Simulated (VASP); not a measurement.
These are PBE GGA with D3 dispersion (Becke-Johnson damping), VASP's PBE PAW potentials (set 64) (plane waves; VASP) values and carry that method's errors. For the first row: Run with 520 eV cut-off, 6×6×3 Γ-centred mesh, Gaussian smearing of 0.050 eV, potentials Mg Sb.

| system | energy (eV/atom) |
|---|---|
| Mg₃Sb₂ (a-la2o3) | -3.2755 |
| Mg atom | -0.0014 |
| Sb atom | -1.4304 |

Atoms are spin-polarised in a large box without symmetry, with the spin fixed by Hund's rule, and may not be in the lowest state of each functional; no zero-point energy is added.  Spin-orbit coupling is left out, which shifts such energies by up to tenths of an eV for the heavy elements here.

Q: What is the cohesive energy per atom of Mg3Sb2?

A: The references average (3×(-0.0014) + 2×(-1.4304))/5 = -0.5730 eV, so the cohesive energy is -0.5730 − (-3.2755) = 2.703 eV/atom.
